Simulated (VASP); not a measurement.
All values below come from PBE GGA, VASP's PBE PAW potentials (set 64) (plane waves; VASP).

Input for VASP

File KPOINTS:
```
K-points
0
gamma
5 5 1
```

### POSCAR
```
Ni16CO
1
    4.9722995727     0.0000000000     0.0000000000
    0.0000000000     4.9722995727     0.0000000000
    0.0000000000     0.0000000000    19.2577982146
Ni C O
16 1 1
Direct
  0.2496773605   0.2496773605   0.3653732431
  0.7503226395   0.2496773605   0.3653732431
  0.2496773605   0.7503226395   0.3653732431
  0.7503226395   0.7503226395   0.3653732431
  0.0000000000   0.0000000000   0.4543153584
  0.5000000000   0.0000000000   0.4543578730
  0.0000000000   0.5000000000   0.4543578730
  0.5000000000   0.5000000000   0.4524904678
  0.2482025141   0.2482025141   0.5469621757
  0.7517974859   0.2482025141   0.5469621757
  0.2482025141   0.7517974859   0.5469621757
  0.7517974859   0.7517974859   0.5469621757
  0.0000000000   0.0000000000   0.6446777327
  0.5000000000   0.0000000000   0.6348304856
  0.0000000000   0.5000000000   0.6348304856
  0.5000000000   0.5000000000   0.6332546478
  0.0000000000   0.0000000000   0.7343521810
  0.0000000000   0.0000000000   0.7946852196
```

INCAR:
```
SYSTEM = Ni16CO
PREC = Normal; ENCUT = 400; LREAL = .FALSE.
LASPH = .TRUE.
EDIFF = 1E-6; NELM = 100; NELMIN = 4
ALGO = Normal; LMAXMIX = 4
ISMEAR = 1; SIGMA = 0.1
GGA = PE
MAGMOM = 16*0.8 2*0.0
ISPIN = 2
LWAVE = .FALSE.; LCHARG = .FALSE.; LORBIT = 11
LVHAR = .TRUE.
DIPOL = 0.5 0.5 0.5
LDIPOL = .TRUE.; IDIPOL = 3
```

POTCAR, in this order: Ni C O (PBE.64 set). Program: vasp_std. Read from the step before: WAVECAR.

What VASP printed:

**OUTCAR**
```
 ion  position               nearest neighbor table
   1  0.250  0.250  0.365-   8 2.43   5 2.45   7 2.46   6 2.46   2 2.48   3 2.48   2 2.49   3 2.49
  LATTYP: Found a simple tetragonal cell.
 ALAT       =     4.9722995727
 C/A-ratio  =     3.8730164852
 Subroutine PRICEL returns:
 Original cell was already a primitive cell.
 Subroutine GETGRP returns: Found  8 space group operations
The static configuration has the point symmetry C_4v.
The dynamic configuration has the point symmetry C_4v.
The overall configuration has the point symmetry C_4v.
 Subroutine INISYM returns: Found  8 space group operations
 Subroutine IBZKPT returns following result:
 Found      6 irreducible k-points:

 Following reciprocal coordinates:
            Coordinates               Weight
  0.000000  0.000000  0.000000      1.000000
  0.200000  0.000000  0.000000      4.000000
  0.400000  0.000000  0.000000      4.000000
  0.200000  0.200000  0.000000      4.000000
  0.400000  0.200000  0.000000      8.000000
  0.400000  0.400000  0.000000      4.000000
   k-points           NKPTS =      6   k-points in BZ     NKDIM =      6   number of bands    NBANDS=    108
   number of dos      NEDOS =    301   number of ions     NIONS =     18
   total plane-waves  NPLWV =  55296
   dimension x,y,z NGX =    24 NGY =   24 NGZ =   96
   dimension x,y,z NGXF=    48 NGYF=   48 NGZF=  192
   ions per type =              16   1   1
   PREC   = normal    normal or accurate (medium, high low for compatibility)
   ISTART =      1    job   : 0-new  1-cont  2-samecut
   ICHARG =      0    charge: 1-file 2-atom 10-const
   ISPIN  =      2    spin polarized calculation?
   LNONCOLLINEAR =      F non collinear calculations
   LSORBIT =      F    spin-orbit coupling
   INIWAV =      1    electr: 0-lowe 1-rand  2-diag
   ENCUT  =  400.0 eV  29.40 Ry    5.42 a.u.   8.11  8.11 31.40*2*pi/ulx,y,z
   NELM   =    100;   NELMIN=  4; NELMDL=  0     # of ELM steps
   EDIFF  = 0.1E-05   stopping-criterion for ELM
   LREAL  =      F    real-space projection
...
```

**OSZICAR**
```
       N       E                     dE             d eps       ncg     rms          rms(c)
DAV:   1    -0.972302701552E+02   -0.97230E+02   -0.49765E-03  4140   0.104E+00    0.108E+00
DAV:   2    -0.983664439488E+02   -0.11362E+01   -0.19691E+00  3412   0.198E+01    0.202E+01
DAV:   3    -0.972514381948E+02    0.11150E+01   -0.19435E+00  3152   0.167E+01    0.355E+00
DAV:   4    -0.972230219941E+02    0.28416E-01   -0.45373E-02  3252   0.432E+00    0.392E-01
DAV:   5    -0.972285723193E+02   -0.55503E-02   -0.15954E-02  3324   0.164E+00    0.911E-01
DAV:   6    -0.972264927270E+02    0.20796E-02   -0.79464E-03  2696   0.137E+00    0.220E-01
DAV:   7    -0.972265490483E+02   -0.56321E-04   -0.13822E-03  2980   0.507E-01    0.171E-01
DAV:   8    -0.972265098607E+02    0.39188E-04   -0.49968E-04  2716   0.318E-01    0.898E-02
DAV:   9    -0.972265021702E+02    0.76904E-05   -0.11336E-04  2740   0.181E-01    0.558E-02
DAV:  10    -0.972265210471E+02   -0.18877E-04   -0.41693E-05  2808   0.929E-02    0.571E-02
DAV:  11    -0.972265252331E+02   -0.41860E-05   -0.19468E-05  2780   0.782E-02    0.444E-02
DAV:  12    -0.972265360926E+02   -0.10859E-04   -0.11087E-05  2692   0.582E-02    0.129E-02
DAV:  13    -0.972265420125E+02   -0.59199E-05   -0.47799E-06  2360   0.327E-02    0.157E-02
DAV:  14    -0.972265416270E+02    0.38552E-06   -0.32175E-06  2084   0.312E-02
   1 F= -.97226542E+02 E0= -.97229201E+02  d E =0.797776E-02  mag=    10.5254
```

### OUTCAR
```
------------------------ aborting loop because EDIFF is reached ----------------------------------------
  FORCE on cell =-STRESS in cart. coord.  units (eV):
  Direction    XX          YY          ZZ          XY          YZ          ZX
  --------------------------------------------------------------------------------------
  Total       -7.5065355     -7.5065355     -1.7620845      0.0000000      0.0000000      0.0000000
  in kB      -25.2597425    -25.2597425     -5.9294733      0.0000000      0.0000000      0.0000000
  external PRESSURE =     -18.8163194 kB  Pullay stress =       0.0000000 kB
  volume of cell :      476.13
      direct lattice vectors                 reciprocal lattice vectors
     4.972299573  0.000000000  0.000000000     0.201114190  0.000000000  0.000000000
     0.000000000  4.972299573  0.000000000     0.000000000  0.201114190  0.000000000
     0.000000000  0.000000000 19.257798215     0.000000000  0.000000000  0.051927016
 POSITION                                       TOTAL-FORCE (eV/Angst)
 -----------------------------------------------------------------------------------
      1.24147      1.24147      7.03628         0.008933      0.008933      0.040463
      3.73083      1.24147      7.03628        -0.008933      0.008933      0.040463
      1.24147      3.73083      7.03628         0.008933     -0.008933      0.040463
      3.73083      3.73083      7.03628        -0.008933     -0.008933      0.040463
      0.00000      0.00000      8.74911        -0.000000      0.000000      0.014157
      2.48615      0.00000      8.74993        -0.000000      0.000000      0.010106
      0.00000      2.48615      8.74993        -0.000000      0.000000      0.010106
      2.48615      2.48615      8.71397        -0.000000      0.000000      0.056905
      1.23414      1.23414     10.53329         0.018449      0.018449     -0.040400
      3.73816      1.23414     10.53329        -0.018449      0.018449     -0.040400
      1.23414      3.73816     10.53329         0.018449     -0.018449     -0.040400
      3.73816      3.73816     10.53329        -0.018449     -0.018449     -0.040400
      0.00000      0.00000     12.41507        -0.000000      0.000000     -0.347690
      2.48615      0.00000     12.22544        -0.000000      0.000000      0.028397
      0.00000      2.48615     12.22544        -0.000000      0.000000      0.028397
      2.48615      2.48615     12.19509        -0.000000      0.000000      0.060152
      0.00000      0.00000     14.14201        -0.000000      0.000000      0.010433
      0.00000      0.00000     15.30389        -0.000000      0.000000      0.128786
 -----------------------------------------------------------------------------------
    total drift:                                0.000000      0.000000      0.030513
  FREE ENERGIE OF THE ION-ELECTRON SYSTEM (eV)
  ---------------------------------------------------
  free  energy   TOTEN  =       -97.2265416270 eV

  energy  without entropy=      -97.2345193892  energy(sigma->0) =      -97.22920088

 total charge

# of ion       s       p       d       tot
------------------------------------------
    1        0.478   0.351   8.321   9.151
    2        0.478   0.351   8.321   9.151
    3        0.478   0.351   8.321   9.151
    4        0.478   0.351   8.321   9.151
    5        0.501   0.508   8.306   9.315
    6        0.499   0.503   8.310   9.312
    7        0.499   0.503   8.310   9.312
    8        0.498   0.499   8.310   9.307
    9        0.498   0.501   8.305   9.303
   10        0.498   0.501   8.305   9.303
   11        0.498   0.501   8.305   9.303
   12        0.498   0.501   8.305   9.303
   13        0.517   0.596   8.380   9.493
   14        0.474   0.353   8.325   9.152
   15        0.474   0.353   8.325   9.152
   16        0.485   0.357   8.328   9.171
   17        0.971   1.561   0.000   2.532
   18        1.642   3.538   0.000   5.180
--------------------------------------------------
tot         10.464  12.181 133.098 155.743

 magnetization (x)

# of ion       s       p       d       tot
------------------------------------------
    1       -0.004  -0.019   0.761   0.738
    2       -0.004  -0.019   0.761   0.738
    3       -0.004  -0.019   0.761   0.738
    4       -0.004  -0.019   0.761   0.738
    5       -0.007  -0.025   0.740   0.708
    6       -0.006  -0.025   0.698   0.667
    7       -0.006  -0.025   0.698   0.667
    8       -0.005  -0.025   0.741   0.711
    9       -0.006  -0.024   0.700   0.670
   10       -0.006  -0.024   0.700   0.670
   11       -0.006  -0.024   0.700   0.670
   12       -0.006  -0.024   0.700   0.670
   13       -0.004  -0.015   0.228   0.208
   14       -0.002  -0.015   0.736   0.718
   15       -0.002  -0.015   0.736   0.718
   16       -0.004  -0.019   0.771   0.748
   17        0.002  -0.003   0.000  -0.001
   18        0.000  -0.010   0.000  -0.010
--------------------------------------------------
tot         -0.074  -0.352  11.195  10.769
```
(Selected blocks of OUTCAR.)

The run did not end as a converged relaxation.  At this cut-off the stress carries a Pulay error, which pulls relaxed volumes low. The moments were started parallel, and other spin orders were not tried in this run.

The cell is a thin slab with vacuum, built from Ni (fcc): (100) face, CO adsorbed.
